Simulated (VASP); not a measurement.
# 1T-ZrS2 monolayer and its bilayer, part 6 of 6

What are the lattice, gap and band positions of 1T-ZrS2 monolayer, and what does a second sheet change?

VASP 6.6.1, plane waves and PAW; the level of theory is named at each step.

So far, gap on the k-mesh (eV): step 2 (relaxing the monolayer) 1.10; step 8 (a rigid stacking) 1.04; step 13 (relaxing the bilayer) 1.03.

## Step 14: Levels and bands of the bilayer

Level of this step: PBE with D3(BJ); plane waves and PAW (Zr_sv, S) (VASP).

The same static run as for one sheet shows what the neighbour does to the levels.

INCAR

```
SYSTEM = ZrS2
PREC = Normal
ENCUT = 350
EDIFF = 1E-06
NELM = 120
ISMEAR = 0
SIGMA = 0.03
LREAL = .FALSE.
ALGO = Fast
GGA = PE
IVDW = 12
NBANDS = 30
LASPH = .TRUE.
LORBIT = 11
LWAVE = .FALSE.
LCHARG = .FALSE.
KPAR = 4
IDIPOL = 3
LDIPOL = .TRUE.
DIPOL = 0.5 0.5 0.5
LVHAR = .TRUE.
LVACPOTAV = .TRUE.
NEDOS = 1500
```

POSCAR

```
ZrS2
1.0
    3.6424902635      0.0000000000      0.0000000000
   -1.8212451317      3.1544891012      0.0000000000
    0.0000000000      0.0000000000     25.9492749216
Zr S
2 4
Direct
    0.0000000000      0.0000000000      0.3894910850
    0.0000000000      0.0000000000      0.6105089150
    0.3333333300      0.6666666700      0.3331096851
    0.6666666700      0.3333333300      0.4457013416
    0.3333333300      0.6666666700      0.5542986584
    0.6666666700      0.3333333300      0.6668903149
```

KPOINTS

```
Automatic mesh
0
Gamma
9 9 1
0 0 0
```

KPOINTS_OPT

```
Line mode
14
Line-mode
Reciprocal
  0.00000000   0.00000000   0.00000000 GAMMA
  0.50000000   0.00000000   0.00000000 M

  0.50000000   0.00000000   0.00000000 M
  0.33333333   0.33333333   0.00000000 K

  0.33333333   0.33333333   0.00000000 K
  0.00000000   0.00000000   0.00000000 GAMMA
```

The projector-augmented-wave data sets are Zr_sv and S (PBE family, release 64).

The run is started by

```console
$ mpirun -np 4 vasp_std
```

Log:

```text
[... set-up lines as in an earlier step ...]
 entering main loop
       N       E                     dE             d eps       ncg     rms          rms(c)
DAV:   1     0.339177620138E+03    0.33918E+03   -0.18589E+04   872   0.986E+02
DAV:   2    -0.818442278604E+01   -0.34736E+03   -0.33799E+03   972   0.282E+02
DAV:   3    -0.443610514452E+02   -0.36177E+02   -0.35759E+02  1080   0.790E+01
DAV:   4    -0.468816009562E+02   -0.25205E+01   -0.25152E+01  1168   0.194E+01
DAV:   5    -0.469728432409E+02   -0.91242E-01   -0.91214E-01  1050   0.289E+00    0.229E+01
RMM:   6    -0.426636608055E+02    0.43092E+01   -0.12097E+01   852   0.141E+01    0.110E+01
RMM:   7    -0.429169047797E+02   -0.25324E+00   -0.74417E+00  1006   0.922E+00    0.489E+00
RMM:   8    -0.429960768901E+02   -0.79172E-01   -0.30111E+00   837   0.775E+00    0.315E+00
RMM:   9    -0.427697881242E+02    0.22629E+00   -0.98355E-01   942   0.497E+00    0.103E+00
RMM:  10    -0.427916128994E+02   -0.21825E-01   -0.29414E-01  1199   0.188E+00    0.875E-01
RMM:  11    -0.427957609100E+02   -0.41480E-02   -0.75842E-02  1260   0.896E-01    0.893E-01
RMM:  12    -0.427986563899E+02   -0.28955E-02   -0.34285E-02  1280   0.551E-01    0.109E+00
RMM:  13    -0.427991789385E+02   -0.52255E-03   -0.17357E-01  1349   0.192E+00    0.108E+00
RMM:  14    -0.428033321113E+02   -0.41532E-02   -0.13448E-02  1194   0.457E-01    0.128E+00
RMM:  15    -0.428020711265E+02    0.12610E-02   -0.12158E-03  1096   0.175E-01    0.122E+00
RMM:  16    -0.427900212664E+02    0.12050E-01   -0.50561E-02  1372   0.969E-01    0.120E-01
RMM:  17    -0.427905088659E+02   -0.48760E-03   -0.59732E-03  1237   0.281E-01    0.132E-01
RMM:  18    -0.427905460893E+02   -0.37223E-04   -0.64043E-04  1124   0.123E-01    0.714E-02
RMM:  19    -0.427907216816E+02   -0.17559E-03   -0.75677E-04  1138   0.114E-01    0.953E-02
RMM:  20    -0.427907935463E+02   -0.71865E-04   -0.16856E-04  1118   0.690E-02    0.508E-02
RMM:  21    -0.427908310773E+02   -0.37531E-04   -0.12578E-04  1221   0.409E-02    0.439E-02
RMM:  22    -0.427908496418E+02   -0.18565E-04   -0.90079E-05  1165   0.325E-02    0.164E-02
RMM:  23    -0.427908699056E+02   -0.20264E-04   -0.43580E-05  1123   0.218E-02    0.192E-02
RMM:  24    -0.427908763182E+02   -0.64126E-05   -0.13935E-05  1093   0.176E-02    0.851E-03
RMM:  25    -0.427908816295E+02   -0.53113E-05   -0.70350E-06   930   0.117E-02    0.263E-03
RMM:  26    -0.427908858995E+02   -0.42700E-05   -0.68935E-06   916   0.112E-02    0.789E-03
RMM:  27    -0.427908896939E+02   -0.37944E-05   -0.12169E-06   592   0.647E-03    0.570E-03
RMM:  28    -0.427908909739E+02   -0.12800E-05   -0.57306E-07   485   0.407E-03    0.423E-03
RMM:  29    -0.427908928689E+02   -0.18949E-05   -0.14949E-06   575   0.583E-03    0.922E-04
RMM:  30    -0.427908936492E+02   -0.78027E-06   -0.10223E-06   523   0.425E-03
 [... a notice as in an earlier step ...]

   1 F= -.44598149E+02 E0= -.44598149E+02  d E =-.275628E-15
 Start KPOINTS_OPT (optional k-point list driver)
k-point batch [1-12\42]
       N       E                     dE             ncg
DAV:   1    -0.428753286844E+04   -0.98571E+04      912
DAV:   2    -0.823433178869E+04   -0.39468E+04      926
DAV:   3    -0.868034623100E+04   -0.44601E+03     1104
DAV:   4    -0.871623888909E+04   -0.35893E+02     1086
DAV:   5    -0.871745419645E+04   -0.12153E+01     1022
DAV:   6    -0.871748143147E+04   -0.27235E-01     1024
DAV:   7    -0.871748250537E+04   -0.10739E-02     1096
DAV:   8    -0.871748255351E+04   -0.48145E-04     1016
DAV:   9    -0.871748255547E+04   -0.19519E-05      634
DAV:  10    -0.871748255561E+04   -0.14823E-06      546
[...]
k-point batch [37-42\42]
       N       E                     dE             ncg
DAV:   1     0.401326881622E+04   -0.29934E+04      464
DAV:   2     0.211256394532E+04   -0.19007E+04      452
DAV:   3     0.190582420625E+04   -0.20674E+03      536
DAV:   4     0.188720164388E+04   -0.18623E+02      570
DAV:   5     0.188669981672E+04   -0.50183E+00      502
DAV:   6     0.188668961154E+04   -0.10205E-01      490
DAV:   7     0.188668907527E+04   -0.53627E-03      588
DAV:   8     0.188668906248E+04   -0.12792E-04      474
DAV:   9     0.188668906195E+04   -0.52576E-06      308
```

Elapsed: 57 s, on 4 MPI ranks of AMD EPYC 7R43, shared host; peak memory 0.95 GiB.

From OUTCAR (step 14):

```text
   NELECT =      48.0000    total number of electrons

 E-fermi :  -1.2210

 k-point     1 :       0.0000    0.0000    0.0000
  band No.  band energies     occupation
    ...
     20      -1.7121      2.00000
     21      -1.4785      2.00000
     22      -1.4785      2.00000
     23      -1.3799      2.00000
     24      -1.3799      2.00000
     25       0.2653      0.00000
     26       0.2653      0.00000
     27       0.2907      0.00000
     28       0.2907      0.00000
     29       1.0883      0.00000
    ...

 Edisp (eV)   -1.80726

  Total      -0.24742    -0.24742    -0.23573    -0.00000     0.00000    -0.00000
  in kB      -1.32951    -1.32951    -1.26669    -0.00000     0.00000    -0.00000
  external pressure =       -1.31 kB  Pullay stress =        0.00 kB

 POSITION                                       TOTAL-FORCE (eV/Angst)
 -----------------------------------------------------------------------------------
      0.00000      0.00000     10.10701        -0.000000      0.000000     -0.012791
      0.00000      0.00000     15.84226        -0.000000      0.000000      0.012791
     -0.00000      2.10299      8.64395         0.000000      0.000000      0.006554
      1.82125      1.05150     11.56563        -0.000000      0.000000      0.001956
     -0.00000      2.10299     14.38365        -0.000000      0.000000     -0.001956
      1.82125      1.05150     17.30532         0.000000      0.000000     -0.006554
 -----------------------------------------------------------------------------------
    total drift:                               -0.000000      0.000000     -0.000000

  FREE ENERGIE OF THE ION-ELECTRON SYSTEM (eV)
  ---------------------------------------------------
  free  energy   TOTEN  =       -44.5981492713 eV

  energy  without entropy=      -44.5981492713  energy(sigma->0) =      -44.59814927

 vacuum level on the upper side and lower side of the slab         4.991         4.991

[... 9 parts as in an earlier step ...]

[... 9 further parts left out ...]
```

Numbers from this step:

| Item | Value |
| --- | --- |
| electronic cycles | 30 |
| Fermi energy | -1.221 eV |
| least gap on mesh and path | 1.009 eV |
| least direct gap on mesh and path | 1.645 eV |
| vacuum levels | 4.991, 4.991 eV |
| ionisation potentials of the upper and lower face | 6.371, 6.371 eV |
| electron affinities of the upper and lower face | 5.362, 5.362 eV |

The electronic bands at the labelled points (eV, zero at the valence-band top; v1 is the highest filled band, c1 the lowest empty one):

```
          point     v4     v3     v2     v1    c1    c2    c3    c4
              Γ  -0.10  -0.10   0.00   0.00  1.65  1.65  1.67  1.67
0.54 of the way  -1.01  -0.86  -0.78  -0.41  1.37  1.42  2.90  2.95
              M  -1.54  -1.06  -0.91  -0.88  1.01  1.11  3.43  3.44
0.54 of the way  -2.05  -1.79  -1.39  -1.18  1.78  1.93  3.32  3.33
              K  -1.82  -1.80  -1.80  -1.46  2.39  2.46  3.03  3.03
0.54 of the way  -1.46  -1.43  -0.58  -0.43  1.99  2.09  2.23  2.37
              Γ  -0.10  -0.10   0.00   0.00  1.65  1.65  1.67  1.67
```

Of the projections kept (Zr, S), the largest for each band there; the rest of the weight can lie on other orbitals:

```
point      v4      v3      v2      v1       c1       c2       c3       c4
    Γ  S 0.98  S 0.98  S 0.98  S 0.98  Zr 0.98  Zr 0.98  Zr 0.98  Zr 0.98
    M  S 0.92  S 0.94  S 0.94  S 0.94  Zr 0.83  Zr 0.77  Zr 1.00  Zr 1.00
    K  S 0.91  S 0.72  S 0.72  S 0.92  Zr 0.97  Zr 0.97  Zr 0.82  Zr 0.82
    Γ  S 0.98  S 0.98  S 0.98  S 0.98  Zr 0.98  Zr 0.98  Zr 0.98  Zr 0.98
```

Zero at the Fermi level. The planar average of the electrostatic potential by height:

```
height (Å)  planar average of the electrostatic potential (eV)
       0.0                                                6.21
       0.5                                                6.21
       1.0                                                6.21
       1.5                                                6.21
       2.0                                                6.21
       2.5                                                6.21
       3.0                                                6.21
       3.5                                                6.21
       4.0                                                6.21
       4.5                                                6.21
       5.0                                                6.21
       5.5                                                6.21
       6.0                                                6.20
       6.5                                                6.17
       7.0                                                6.00
       7.5                                                5.13
       8.0                                               0.726
       8.5                                               -8.61
       9.0                                               -8.17
       9.5                                               -8.19
      10.0                                               -13.7
      10.5                                               -11.2
      11.0                                               -6.85
      11.5                                               -9.91
      12.0                                               -3.79
      12.5                                                4.00
      13.0                                                5.24
      13.5                                                3.70
      14.0                                               -4.81
      14.5                                               -9.91
      15.0                                               -6.76
      15.5                                               -11.8
      16.0                                               -13.5
      16.5                                               -7.62
      17.0                                               -8.62
      17.5                                               -8.02
      18.0                                                1.57
      18.5                                                5.30
      19.0                                                6.03
      19.5                                                6.17
      20.0                                                6.20
      20.5                                                6.21
      21.0                                                6.21
      21.5                                                6.21
      22.0                                                6.21
      22.5                                                6.21
      23.0                                                6.21
      23.5                                                6.21
      24.0                                                6.21
      24.5                                                6.21
      25.0                                                6.21
      25.5                                                6.21
```

Density of states in the PAW spheres, an atom over height of the layer and energy from the Fermi level.

Ten even steps from '_' (0.00 states/eV) to '@' (0.97 states/eV), each cell a mean:
```
____________
____________
::__::::__::
==__====__==
##::####::##
%%--####--%%
==::====::==
@@%%@@@@%%@@
%%@@%%%%@@%%
**++====++**
**++++++++**
::--++++--::
....::::....
____________
____________
____________
____________
____________
____________
____________
____________
____________
```
Columns: height of the layer (Å) from 8.6 to 17.3 (not evenly spaced); rows upwards: energy from the Fermi level (eV) from -7.9 to 0.5.

The map of layer states is cut here 0.5 eV above the Fermi level, so it leaves out the states above that.

The vacuum level lies 6.37 eV above the highest filled level at the upper face; both faces agree, as the slab has next to no dipole.

The program found no field-free point at its default tolerance, but its printed level agrees with the flat part of the planar average.

## Step 15: Derived quantities

This step: monolayer and bilayer, PBE + D3(BJ); plane waves and PAW (VASP 6.6.1).

No new run; the numbers come from the runs before.

Numbers from this step:

```yaml
polarisability_per_area_of_the_slab_or_monolayer: 0.3770 Å
gap_with_spin_orbit: 1.036 eV
binding_energy: -24.22 meV/Å²
interlayer_gap: 2.818 Å
bilayer_gap: 1.009 eV
bilayer_level_below_vacuum: 6.371 eV
lattice_a: 3.642 Å
lattice_b: 3.642 Å
thickness: 2.925 Å
monolayer_gap: 1.079 eV
ionisation_potential_at_the_upper_face: 6.380 eV
```

VASP counts both for electrons: a positive EFIELD is a field along -c, and a positive dipole, in electrons times A, points along -c. Field, by row:

```
EFIELD (eV/Å)  dipole along z of the monolayer (e Å)  energy change of the monolayer (eV)
         -0.1                               -0.03008                            -0.001505
            0                                      0                                    0
          0.1                                0.03009                            -0.001505
```

Rigid sheets, 3.1 Å apart. Stackings, by row:

```
                              stacking  energy above the lowest (meV/Å²)
     same orientation, shift 0.00 0.00                                 0
turned by 180 degrees, shift 0.33 0.67                            0.8501
     same orientation, shift 0.67 0.33                             1.656
turned by 180 degrees, shift 0.00 0.00                             7.563
     same orientation, shift 0.33 0.67                             7.609
```

The polarisability is the slope of the dipole against the field, as a volume for each unit of area.

## Step 16: Summary of results

| Property | Result |
| --- | --- |
| lattice a | 3.64 Å |
| monolayer gap | 1.08 eV |
| gap with spin orbit | 1.04 eV |
| binding energy | -24.2 meV/Å² |
| interlayer gap | 2.82 Å |
| bilayer gap | 1.01 eV |
| polarisability per area of the slab or monolayer | 0.377 Å |

**Reading.** The monolayer relaxes to a = 3.642 Å and has a gap of 1.08 eV (1.04 eV with spin-orbit coupling). The ionisation potential is 6.38 eV at both faces. Of 5 rigid stackings the lowest has the upper sheet in the same orientation and shifted by (0.00, 0.00) in cell vectors, and the highest lies 7.6 meV/Å² above it. Relaxed, the sheets lie 2.82 Å apart and bind by 24.2 meV/Å². The next stacking lies close, and only the lowest was relaxed, so the order could change. The second sheet narrows the gap, to 1.01 eV. All runs are without spin polarisation. The bilayer keeps the monolayer's lattice, and only high-symmetry stackings were tried. Semilocal gaps are too small. Levels against the vacuum, binding and the bilayer's gap are without spin-orbit coupling.

[Lines on the potential files, build, host, timing and source positions are cut from VASP's logs without a mark.]

[Logs are printed without paths, hosts, clocks, repeated set-up lines and the standing remarks that a program may print on its own settings, such as how far it seeks lower states.]

[Hosts, paths, dates, database ids (printed as entryN), source tags and the programs' standing remarks are cut or masked in the printed files.]

[Runs that stopped without an error message from VASP are left out.]

[In band tables of VASP the shares of atoms and orbitals are scaled to a sum of 1 inside the atoms' spheres.]
